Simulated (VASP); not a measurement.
# AgBr in VASP: relaxation of the atoms with PBEsol

Aim: the relaxation of the atoms of AgBr with PBEsol.

Program: VASP 6.6.1. These are calculated values, not measurements. Logs are shortened: lines on timing, memory, paths and dates and some standing lists are left out, and cuts for length are marked.

## 1. The cell of the first run

The cell holds a slab with vacuum, 10 atoms: a = 4.080 Å, b = 4.080 Å, c = 29.540 Å, α = 90.00°, β = 90.00°, γ = 90.00°.

## 2. Relaxation of the atoms, PBEsol

INCAR reads:

```
ALGO = Normal
DIPOL = 0.5 0.5 0.500
EDIFF = 1E-6
EDIFFG = -6E-4
EFIELD = 0.05
ENCUT = 520
GGA = PS
IBRION = 2
IDIPOL = 3
ISIF = 2
ISMEAR = 0
KPAR = 4
LASPH = T
LCHARG = F
LDIPOL = T
LREAL = F
LWAVE = F
NELM = 100
NSW = 90
PREC = Accurate
SIGMA = 0.01
```

KPOINTS reads:

```
k-points
0
Gamma
  6 6 1
```

POSCAR reads:

```
AgBr
1.0
    4.0800061300      0.0000000000      0.0000000000
    0.0000000000      4.0800061300      0.0000000000
    0.0000000000      0.0000000000     29.5400000000
Ag Br
5 5
Direct
    0.5000000000      0.5000000000      0.3144321624
    0.0000000000      0.0000000000      0.4035816238
    0.5000000000      0.5000000000      0.5000000011
    0.0000000000      0.0000000000      0.5964183796
    0.5000000000      0.5000000000      0.6855678393
    0.0000000000      0.0000000000      0.3083682476
    0.5000000000      0.5000000000      0.4066356109
    0.0000000000      0.0000000000      0.4999999992
    0.5000000000      0.5000000000      0.5933643862
    0.0000000000      0.0000000000      0.6916317499
```

Potentials or basis: VASP PAW PBE potentials, release 64 (Ag, Br).

Started as:

```console
cat potpaw_PBE.64/Ag/POTCAR potpaw_PBE.64/Br/POTCAR > POTCAR
mpirun -np 4 vasp_std > vasp.out
```

OUTCAR:

```text
EDIFF = 1E-6
   EDIFFG = -6E-4
   ENCUT = 520
   GGA = PS
   IBRION = 2
   ISIF = 2
   ISMEAR = 0
   LASPH = T
   LREAL = F
   NELM = 100
   NSW = 90
   PREC = Accurate

 ion  position               nearest neighbor table
   1  0.500  0.500  0.314-   7 2.72   6 2.89   6 2.89   6 2.89   6 2.89
   2  0.000  0.000  0.404-   6 2.81   8 2.85   7 2.89   7 2.89   7 2.89   7 2.89
   3  0.500  0.500  0.500-   9 2.76   7 2.76   8 2.89   8 2.89   8 2.89   8 2.89
   4  0.000  0.000  0.596-  10 2.81   8 2.85   9 2.89   9 2.89   9 2.89   9 2.89
   5  0.500  0.500  0.686-   9 2.72  10 2.89  10 2.89  10 2.89  10 2.89
   6  0.000  0.000  0.308-   2 2.81   1 2.89   1 2.89   1 2.89   1 2.89
   7  0.500  0.500  0.407-   1 2.72   3 2.76   2 2.89   2 2.89   2 2.89   2 2.89
   8  0.000  0.000  0.500-   2 2.85   4 2.85   3 2.89   3 2.89   3 2.89   3 2.89
   9  0.500  0.500  0.593-   5 2.72   3 2.76   4 2.89   4 2.89   4 2.89   4 2.89
  10  0.000  0.000  0.692-   4 2.81   5 2.89   5 2.89   5 2.89   5 2.89

  LATTYP: Found a simple tetragonal cell.
 ALAT       =     4.0800061300
 C/A-ratio  =     7.2401852004

  Lattice vectors:

 A1 = (   4.0800061300,   0.0000000000,   0.0000000000)
 A2 = (   0.0000000000,   4.0800061300,   0.0000000000)
 A3 = (   0.0000000000,   0.0000000000,  29.5400000000)

Analysis of symmetry for initial positions (statically):
=====================================================================
 Subroutine PRICEL returns:
 Original cell was already a primitive cell.

 Routine SETGRP: Setting up the symmetry group for a
 simple tetragonal supercell.

 Subroutine GETGRP returns: Found 16 space group operations
 (whereof 16 operations were pure point group operations)
 out of a pool of 16 trial point group operations.

The static configuration has the point symmetry D_4h.

Analysis of symmetry for dynamics (positions and initial velocities):
=====================================================================
 An external electric field (EFIELD) may reduce the allowed symmetry operations
 Subroutine PRICEL returns:
 Original cell was already a primitive cell.

 Routine SETGRP: Setting up the symmetry group for a
 simple tetragonal supercell.

 Subroutine GETGRP returns: Found  8 space group operations
 (whereof  8 operations were pure point group operations)
 out of a pool of 16 trial point group operations.

The dynamic configuration has the point symmetry C_4v.

 Subroutine INISYM returns: Found  8 space group operations
 (whereof  8 operations are pure point group operations),
 and found     1 'primitive' translations

----------------------------------------------------------------------------------------

                                     Primitive cell

  volume of cell :     491.7361

  direct lattice vectors                    reciprocal lattice vectors
     4.080006130  0.000000000  0.000000000     0.245097671  0.000000000  0.000000000
     0.000000000  4.080006130  0.000000000     0.000000000  0.245097671  0.000000000
     0.000000000  0.000000000 29.540000000     0.000000000  0.000000000  0.033852404

  length of vectors
     4.080006130  4.080006130 29.540000000     0.245097671  0.245097671  0.033852404

  position of ions in fractional coordinates (direct lattice)
     0.500000000  0.500000000  0.314432162
     0.000000000  0.000000000  0.403581624
     0.500000000  0.500000000  0.500000001
     0.000000000  0.000000000  0.596418380
     0.500000000  0.500000000  0.685567839
     0.000000000  0.000000000  0.308368248
     0.500000000  0.500000000  0.406635611
     0.000000000  0.000000000  0.499999999
     0.500000000  0.500000000  0.593364386
     0.000000000  0.000000000  0.691631750

  ion indices of the primitive-cell ions
   primitive index   ion index
                 1           1
                 2           2
                 3           3
                 4           4
                 5           5
                 6           6
                 7           7
                 8           8
                 9           9
                10          10

----------------------------------------------------------------------------------------

 KPOINTS: k-points

Automatic generation of k-mesh.
 Grid dimensions read from file:
 generate k-points for:    6    6    1

 Generating k-lattice:

  Cartesian coordinates                     Fractional coordinates (reciprocal lattice)
     0.040849612  0.000000000  0.000000000     0.166666667  0.000000000  0.000000000
     0.000000000  0.040849612  0.000000000     0.000000000  0.166666667  0.000000000
     0.000000000  0.000000000  0.033852404     0.000000000  0.000000000  1.000000000

  Length of vectors
     0.040849612  0.040849612  0.033852404

  Shift w.r.t. Gamma in fractional coordinates (k-lattice)
     0.000000000  0.000000000  0.000000000

 Subroutine IBZKPT returns following result:
 ===========================================

 Found     10 irreducible k-points:

 Following reciprocal coordinates:
            Coordinates               Weight
  0.000000  0.000000  0.000000      1.000000
  0.166667  0.000000  0.000000      4.000000
  0.333333  0.000000  0.000000      4.000000
  0.500000  0.000000  0.000000      2.000000
  0.166667  0.166667  0.000000      4.000000
  0.333333  0.166667  0.000000      8.000000
  0.500000  0.166667  0.000000      4.000000
  0.333333  0.333333  0.000000      4.000000
  0.500000  0.333333  0.000000      4.000000
  0.500000  0.500000  0.000000      1.000000
   k-points           NKPTS =     10   k-points in BZ     NKDIM =     10   number of bands    NBANDS=     54
   number of dos      NEDOS =    301   number of ions     NIONS =     10
   total plane-waves  NPLWV = 201600
   dimension x,y,z NGX =    30 NGY =   30 NGZ =  224
   dimension x,y,z NGXF=    60 NGYF=   60 NGZF=  448
   ions per type =               5   5
   NGX,Y,Z   is equivalent  to a cutoff of  12.22, 12.22, 12.61 a.u.
   NGXF,Y,Z  is equivalent  to a cutoff of  24.45, 24.45, 25.21 a.u.
 SYSTEM =  unknown system
   PREC   = accura    normal or accurate (medium, high low for compatibility)
   ISTART =      0    job   : 0-new  1-cont  2-samecut
   ICHARG =      2    charge: 1-file 2-atom 10-const
   ISPIN  =      1    spin polarized calculation?
   LNONCOLLINEAR =      F non collinear calculations
   LSORBIT =      F    spin-orbit coupling
   LASPH  =      T    aspherical Exc in radial PAW
   ENCUT  =  520.0 eV  38.22 Ry    6.18 a.u.   7.59  7.59 54.92*2*pi/ulx,y,z
   NELM   =    100;   NELMIN=  2; NELMDL= -5     # of ELM steps
   EDIFF  = 0.1E-05   stopping-criterion for ELM
   LREAL  =      F    real-space projection
   EDIFFG = -.6E-03   stopping-criterion for IOM
   NSW    =     90    number of steps for IOM
   IBRION =      2    ionic relax: 0-MD 1-quasi-New 2-CG
   NFREE  =      1    steps in history (QN), initial steepest desc. (CG)
   ISIF   =      2    stress and relaxation
   ISYM   =      2    0-nonsym 1-usesym 2-fastsym
   POTIM  = 0.5000    time-step for ionic-motion
   TEBEG  =    0.0;   TEEND  =   0.0 temperature during run
   PSTRESS=    0.0 pullay stress
   NELECT =      90.0000    total number of electrons
   NUPDOWN=      -1.0000    fix difference up-down
   EMIN   =  10.00;   EMAX   =-10.00  energy-range for DOS
   EFERMI =   0.00;   METHOD = LEGACY
   ISMEAR =     0;   SIGMA  =   0.01  broadening in eV -4-tet -1-fermi 0-gaus
   EFERMI_NEDOS =   21; number of points for ismear=-14 and -15
   IALGO  =     38    algorithm
   IMIX   =      4    mixing-type and parameters
     AMIX     =   0.40;   BMIX     =  1.00
     AMIX_MAG =   1.60;   BMIX_MAG =  1.00
  volume/ion in A,a.u.               =      49.17       331.84
  Fermi-wavevector in a.u.,A,eV,Ry     =   0.929491  1.756482 11.754789  0.863953
  Thomas-Fermi vector in A             =   2.055779
   LORBIT       =      0    0 simple, 1 ext, 2 COOP (PROOUT), +10 PAW based schemes
   GGA     = PS    functional components
   LHFCALC =     F    Hartree Fock is set to
   AEXX    =    0.0000 exact exchange contribution
   IVDW    =     0    specifies the selected vdW correction
   LEPSILON=     F    determine dielectric tensor
   LRPA    =     F    only Hartree local field effects (RPA)
 conjugate gradient relaxation of ions
 non-spin polarized calculation
 Gauss-broadening in eV      SIGMA  =   0.01
  energy-cutoff  :      520.00
  volume of cell :      491.74
 maximum number of plane-waves:     13277
   NGX = 15   NGY = 15   NGZ =109

--------------------------------------- Ionic step        1  -------------------------------------------

 number of electron      89.9999990 magnetization

 Free energy of the ion-electron system (eV)
  ---------------------------------------------------
  ext. energy  EPLUGINS =         0.00000000
  ---------------------------------------------------
  free energy    TOTEN  =       -28.00916992 eV

  energy without entropy =      -28.00916992  energy(sigma->0) =      -28.00916992

------------------------ aborting loop because EDIFF is reached ----------------------------------------

  FORCE on cell =-STRESS in cart. coord.  units (eV):
  Direction    XX          YY          ZZ          XY          YZ          ZX
  --------------------------------------------------------------------------------------
  -------------------------------------------------------------------------------------
  Total       -3.9063044     -3.9063044     -0.0611750      0.0000000      0.0000000      0.0000000
  in kB      -12.7275420    -12.7275420     -0.1993208      0.0000000      0.0000000      0.0000000
  external PRESSURE =      -8.5514683 kB  Pullay stress =       0.0000000 kB
[... 113 lines left out ...]
  FREE ENERGIE OF THE ION-ELECTRON SYSTEM (eV)
  ---------------------------------------------------
  free  energy   TOTEN  =       -28.0092752947 eV

  energy  without entropy=      -28.0092752947  energy(sigma->0) =      -28.00927529

[... ionic steps 4 to 8 ...]

--------------------------------------- Ionic step        9  -------------------------------------------

 number of electron      89.9999991 magnetization

------------------------ aborting loop because EDIFF is reached ----------------------------------------

  FORCE on cell =-STRESS in cart. coord.  units (eV):
  Direction    XX          YY          ZZ          XY          YZ          ZX
  --------------------------------------------------------------------------------------
  -------------------------------------------------------------------------------------
  Total       -3.9078002     -3.9078002     -0.0631933      0.0000000     -0.0000000      0.0000000
  in kB      -12.7324157    -12.7324157     -0.2058969      0.0000000     -0.0000000      0.0000000
  external PRESSURE =      -8.5569095 kB  Pullay stress =       0.0000000 kB
[... 73 lines left out ...]
  energy  without entropy=      -28.0092835497  energy(sigma->0) =      -28.00928355

--------------------------------------- Ionic step       11  -------------------------------------------

 number of electron      89.9999991 magnetization

 dipolmoment           0.000000      0.000000      0.059367 electrons x Angstroem

 Free energy of the ion-electron system (eV)
  ---------------------------------------------------
  ext. energy  EPLUGINS =         0.00000000
  ---------------------------------------------------
  free energy    TOTEN  =       -28.00928387 eV

  energy without entropy =      -28.00928387  energy(sigma->0) =      -28.00928387

 E-fermi :  -1.0253     XC(G=0):  -5.1947

 val. band max:       -1.0774217959   @ k =   0.5000   0.0000   0.0000
 cond. band min:      -0.3592754414   @ k =   0.0000   0.0000   0.0000
 fundamental gap:      0.7181463545
 Fermi energy:        -1.0253192531

 k-point     1 :       0.0000    0.0000    0.0000
  band No.  band energies     occupation
      1     -16.1676      2.00000
      2     -16.0508      2.00000
      3     -15.7834      2.00000
      4     -15.7240      2.00000
      5     -15.6561      2.00000
      6      -5.8292      2.00000
[... 559 lines left out ...]
     53       5.9136      0.00000
     54       5.9622      0.00000

------------------------ aborting loop because EDIFF is reached ----------------------------------------

 vacuum level on the upper side and lower side of the slab       (xc-potential included)        -0.473         0.359

  FORCE on cell =-STRESS in cart. coord.  units (eV):
  Direction    XX          YY          ZZ          XY          YZ          ZX
  --------------------------------------------------------------------------------------
  -------------------------------------------------------------------------------------
  Total       -3.9077025     -3.9077025     -0.0625694      0.0000000      0.0000000     -0.0000000
  in kB      -12.7320975    -12.7320975     -0.2038640      0.0000000      0.0000000     -0.0000000
  external PRESSURE =      -8.5560197 kB  Pullay stress =       0.0000000 kB

 VOLUME and BASIS-vectors are now :
 -----------------------------------------------------------------------------
  energy-cutoff  :      520.00
  volume of cell :      491.74
      direct lattice vectors                 reciprocal lattice vectors
     4.080006130  0.000000000  0.000000000     0.245097671  0.000000000  0.000000000
     0.000000000  4.080006130  0.000000000     0.000000000  0.245097671  0.000000000
     0.000000000  0.000000000 29.540000000     0.000000000  0.000000000  0.033852404
[... 16 lines left out ...]
  FREE ENERGIE OF THE ION-ELECTRON SYSTEM (eV)
  ---------------------------------------------------
  free  energy   TOTEN  =       -28.0092838720 eV

  energy  without entropy=      -28.0092838720  energy(sigma->0) =      -28.00928387

 reached required accuracy - stopping structural energy minimisation

 vacuum level on the upper side and lower side of the slab         3.775         4.594
```

It took 5.1 min on 4 MPI ranks of Intel Xeon 6975P-C (Granite Rapids), shared host; peak memory 0.6 GiB.

Results:

```yaml
Free_energy: -28.0093 eV
Energy_gained_by_relaxing: 0.0 meV/atom
Ionic_steps: 11
Band_gap_on_the_k_mesh: 0.72 eV (least direct gap 2.18 eV)
```

Step by step:
```csv
step,energy change (eV),largest force (eV/Å),pressure (GPa)
1,0.0000,0.0135,-0.86
2,-0.0001,0.0101,-0.86
3,-0.0001,0.0052,-0.86
4,-0.0001,0.0053,-0.86
5,-0.0001,0.0059,-0.86
6,-0.0001,0.0044,-0.86
7,-0.0001,0.0027,-0.86
8,-0.0001,0.0012,-0.86
9,-0.0001,0.0012,-0.86
10,-0.0001,0.0013,-0.86
11,-0.0001,0.0004,-0.86
```

Final structure:
```xyz
10
Lattice="4.0800 0.0000 0.0000 0.0000 4.0800 0.0000 0.0000 0.0000 29.5400" Properties=species:S:1:pos:R:3 pbc="T T T"
Ag    2.0400    2.0400    9.2866
Ag    0.0000    0.0000   11.9193
Ag    2.0400    2.0400   14.7686
Ag    0.0000    0.0000   17.6159
Ag    2.0400    2.0400   20.2495
Br    0.0000    0.0000    9.1113
Br    2.0400    2.0400   12.0138
Br    0.0000    0.0000   14.7724
Br    2.0400    2.0400   17.5288
Br    0.0000    0.0000   20.4337
```

Levels at points of the mesh, in eV from the valence-band top:
```tsv
k point	band 42	band 43	band 44	band 45	band 46	band 47	band 48	band 49
(0.00, 0.00, 0.00)	-1.69	-1.69	-1.49	-1.46	0.72	1.28	1.76	2.69
(0.50, 0.00, 0.00)	-0.14	-0.13	-0.05	0.00	3.74	3.83	4.29	4.31
(0.50, 0.50, 0.00)	-1.97	-1.69	-1.58	-1.49	1.49	1.88	2.05	3.20
```

Caveat: semilocal functionals underestimate gaps, and a narrow one can read as zero; the PAW data sets were made with another functional, which shifts forces and pressure a little.
